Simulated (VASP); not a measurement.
Level of theory: PBE GGA, VASP's PBE PAW potentials (set 64) (plane waves; VASP).

VASP input:

File KPOINTS:
```
kpoints
0
Gamma
  8 8 8
```

File POSCAR:
```
SrTe
1
    0.0000000000     2.9410350006     2.9410350006
    2.9410350006     0.0000000000     2.9410350006
    2.9410350006     2.9410350006     0.0000000000
Sr Te
1 1
Direct
  1.0000000000   1.0000000000   0.0000000000
  0.5000000000   0.5000000000   0.5000000000
```

### INCAR
```
ENCUT  =  500
IBRION  =  2   # conjugate gradients
SIGMA  =  0.05   # width (eV)
ISMEAR  =  0   # Gaussian
GGA  =  PE   # PBE
LCHARG  =  .FALSE.
NSW  =  40
ALGO  =  Normal
SYSTEM  =  SrTe
LASPH  =  .TRUE.
LREAL  =  .FALSE.
EDIFFG  =  -0.02   # ionic stop
NELM  =  100   # most electronic steps
LMAXMIX  =  4
PSTRESS  =  300   # kbar
EDIFF  =  1E-6   # SCF stop (eV)
ISIF  =  3   # ions, shape and volume
LWAVE  =  .FALSE.
PREC  =  Accurate
```

POTCAR, in this order: Sr_sv Te (PBE.64 set). Program: vasp_std.

The run wrote:

File OSZICAR:
```
       N       E                     dE             d eps       ncg     rms          rms(c)
DAV:   1     0.694791698207E+02    0.69479E+02   -0.72663E+03   696   0.117E+03
DAV:   2    -0.301475557423E+01   -0.72494E+02   -0.68081E+02   864   0.215E+02
DAV:   3    -0.654067964254E+01   -0.35259E+01   -0.34624E+01   952   0.422E+01
DAV:   4    -0.667880888806E+01   -0.13813E+00   -0.13802E+00   976   0.810E+00
DAV:   5    -0.668193502884E+01   -0.31261E-02   -0.31259E-02   992   0.107E+00    0.325E+01
DAV:   6    -0.661506572972E+01    0.66869E-01   -0.68648E-02   780   0.204E+00    0.193E+01
DAV:   7    -0.660296038480E+01    0.12105E-01   -0.93172E-02   876   0.266E+00    0.713E-01
DAV:   8    -0.660254516930E+01    0.41522E-03   -0.75881E-03   816   0.559E-01    0.218E-01
DAV:   9    -0.660269227398E+01   -0.14710E-03   -0.43077E-04   900   0.176E-01    0.561E-02
DAV:  10    -0.660272255442E+01   -0.30280E-04   -0.51868E-05   980   0.493E-02    0.197E-02
DAV:  11    -0.660273119582E+01   -0.86414E-05   -0.78075E-06   836   0.245E-02    0.673E-03
DAV:  12    -0.660273115976E+01    0.36060E-07   -0.58955E-07   540   0.655E-03
   1 F= 0.29239416E+01 E0= 0.29239422E+01  d E =0.292394E+01
```

**OUTCAR**
```
------------------------ aborting loop because EDIFF is reached ----------------------------------------
  FORCE on cell =-STRESS in cart. coord.  units (eV):
  Direction    XX          YY          ZZ          XY          YZ          ZX
  --------------------------------------------------------------------------------------
  Total        9.5008873      9.5008873      9.5008873      0.0000000      0.0000000     -0.0000000
  in kB      299.1880040    299.1880040    299.1880040      0.0000000      0.0000000     -0.0000000
  external PRESSURE =      -0.8119960 kB  Pullay stress =     300.0000000 kB
  volume of cell :       50.88
      direct lattice vectors                 reciprocal lattice vectors
     0.000000000  2.941035001  2.941035001    -0.170008177  0.170008177  0.170008177
     2.941035001  0.000000000  2.941035001     0.170008177 -0.170008177  0.170008177
     2.941035001  2.941035001  0.000000000     0.170008177  0.170008177 -0.170008177
 POSITION                                       TOTAL-FORCE (eV/Angst)
 -----------------------------------------------------------------------------------
      0.00000      0.00000      0.00000        -0.000000     -0.000000     -0.000000
      2.94104      2.94104      2.94104         0.000000      0.000000      0.000000
 -----------------------------------------------------------------------------------
    total drift:                               -0.000000      0.000000      0.000000
  FREE ENERGIE OF THE ION-ELECTRON SYSTEM (eV)
  ---------------------------------------------------
  free  energy   TOTEN  =        -6.6027311598 eV

  energy  without entropy=       -6.6027299440  energy(sigma->0) =       -6.60273055
  enthalpy is  TOTEN    =         2.9239415873 eV   P V=        9.5266727471

 reached required accuracy - stopping structural energy minimisation
```
(Selected blocks of OUTCAR.)

The compound is SrTe in the rock salt structure. It was relaxed first under an external pressure of 30 GPa.
